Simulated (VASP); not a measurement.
```yaml
crystal:
  lattice:
    - [4.12641, 0.00000, 0.00000]
    - [0.00000, 4.12641, 0.00000]
    - [0.00000, 0.00000, 4.12641]
  atoms:
    - { symbol: Ca, position: [0.00000, 0.00000, 0.00000] }
    - { symbol: B, position: [0.79902, 0.50000, 0.50000] }
    - { symbol: B, position: [0.50000, 0.20098, 0.50000] }
    - { symbol: B, position: [0.50000, 0.79902, 0.50000] }
    - { symbol: B, position: [0.20098, 0.50000, 0.50000] }
    - { symbol: B, position: [0.50000, 0.50000, 0.79902] }
    - { symbol: B, position: [0.50000, 0.50000, 0.20098] }
```

Computed with PBEsol GGA, VASP's PBE PAW potentials (set 64) (plane waves; VASP 6.6.1). Numerical set-up: 600 eV cut-off, 8×8×8 Γ-centred mesh, Gaussian smearing of 0.050 eV, potentials Ca_sv B.

Each row applies one change to this cell, which was relaxed at other settings and keeps the small stress of the first row; at a fixed cut-off the stress holds a Pulay part, so it need not integrate to ΔE exactly. Stress is in GPa, positive when the cell is compressed; gaps are those on the k-mesh, and 0.00 means metallic.

```
change                                                   ΔE (meV/atom)         σxx         σyy         σzz  largest shear component, with its sign (GPa)  largest force (eV/Å)    gap (eV)
-------------------------------------------------------  -------------  ----------  ----------  ----------  --------------------------------------------  --------------------  ----------
none                                                               0.0        0.22        0.22        0.22                                          0.00                 0.128        0.03
uniaxial strain of +0.5 % along z with the ions relaxed            0.1        0.31        0.31       -1.81                                          0.00                 0.001        0.04
uniaxial strain of -0.5 % along z with the ions relaxed            0.4        0.41        0.41        2.59                                          0.00                 0.005        0.03
uniaxial strain of +1.0 % along z with the ions relaxed            0.9        0.27        0.27       -3.91                                          0.00                 0.004        0.00
uniaxial strain of -1.0 % along z with the ions relaxed            1.6        0.48        0.48        4.88                                          0.00                 0.002        0.00
uniaxial strain of +1.5 % along z with the ions relaxed     (withheld)  (withheld)  (withheld)  (withheld)                                    (withheld)            (withheld)  (withheld)
uniaxial strain of -1.5 % along z with the ions relaxed            3.5        0.54        0.54        7.22                                          0.00                 0.002        0.00
uniaxial strain of +2.0 % along z with the ions relaxed            4.6        0.20        0.20       -7.97                                          0.00                 0.000        0.00
uniaxial strain of -2.0 % along z with the ions relaxed     (withheld)  (withheld)  (withheld)  (withheld)                                    (withheld)            (withheld)  (withheld)
uniaxial strain of +2.5 % along z with the ions relaxed            7.4        0.18        0.18       -9.91                                          0.00                 0.001        0.00
uniaxial strain of -2.5 % along z with the ions relaxed            9.6        0.69        0.69       12.11                                          0.00                 0.000        0.00
uniaxial strain of +3.0 % along z with the ions relaxed           10.8        0.16        0.16      -11.79                                          0.00                 0.002        0.00
uniaxial strain of -3.0 % along z with the ions relaxed           13.8        0.78        0.78       14.66                                          0.00                 0.000        0.00
```

Problem. Complete the blanks.

Solution. 
- uniaxial strain of +1.5 % along z with the ions relaxed, ΔE (meV/atom): 2.5
- uniaxial strain of +1.5 % along z with the ions relaxed, σxx: 0.24
- uniaxial strain of +1.5 % along z with the ions relaxed, σyy: 0.24
- uniaxial strain of +1.5 % along z with the ions relaxed, σzz: -5.97
- uniaxial strain of +1.5 % along z with the ions relaxed, largest shear component, with its sign (GPa): 0.00
- uniaxial strain of +1.5 % along z with the ions relaxed, largest force (eV/Å): 0.005
- uniaxial strain of +1.5 % along z with the ions relaxed, gap (eV): 0.00
- uniaxial strain of -2.0 % along z with the ions relaxed, ΔE (meV/atom): 6.1
- uniaxial strain of -2.0 % along z with the ions relaxed, σxx: 0.61
- uniaxial strain of -2.0 % along z with the ions relaxed, σyy: 0.61
- uniaxial strain of -2.0 % along z with the ions relaxed, σzz: 9.64
- uniaxial strain of -2.0 % along z with the ions relaxed, largest shear component, with its sign (GPa): 0.00
- uniaxial strain of -2.0 % along z with the ions relaxed, largest force (eV/Å): 0.002
- uniaxial strain of -2.0 % along z with the ions relaxed, gap (eV): 0.00

Failed runs are left out, and for metals the shear rows, which the mesh's noise covers.

The compound is CaB6 in the cab6 structure.
